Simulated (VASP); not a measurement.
A cell of InP (zinc blende) near equilibrium:

```
InP
1.0
    0.00000     2.93877     2.93877
    2.93877     0.00000     2.93877
    2.93877     2.93877     0.00000
In P
1 1
Direct
  0.00000   0.00000   0.00000
  0.25000   0.25000   0.25000
```

The numbers are results of PBEsol GGA, VASP's PBE PAW potentials (set 64) (plane waves; VASP), not measurements.

Unless said otherwise, spin-orbit coupling is left out, though it shifts the bands of the heavy elements here.

| run | ΔE (meV/atom) | σxx | σyy | σzz | largest shear component, with its sign (GPa) | gap (eV) |
|---|---|---|---|---|---|---|
| as it is | 0.0 | 0.01 | 0.01 | 0.01 | 0.00 | 0.57 |
| after one change | 17.2 | -3.44 | -3.44 | -3.44 | 0.00 | 0.25 |
Stress is in GPa, positive when the cell is compressed; gaps are those on the k-mesh, and 0.00 means metallic.

Task: What was changed between the two runs?
(A) shear strain γ_xz = -3.0 % with the ions relaxed
(B) isotropic strain of +2.0 %
(C) biaxial strain of +1.5 % in the xy plane
(D) biaxial strain of +3.0 % in the xz plane

Result: B, isotropic strain of +2.0 %

The compound is InP in the zinc blende structure.
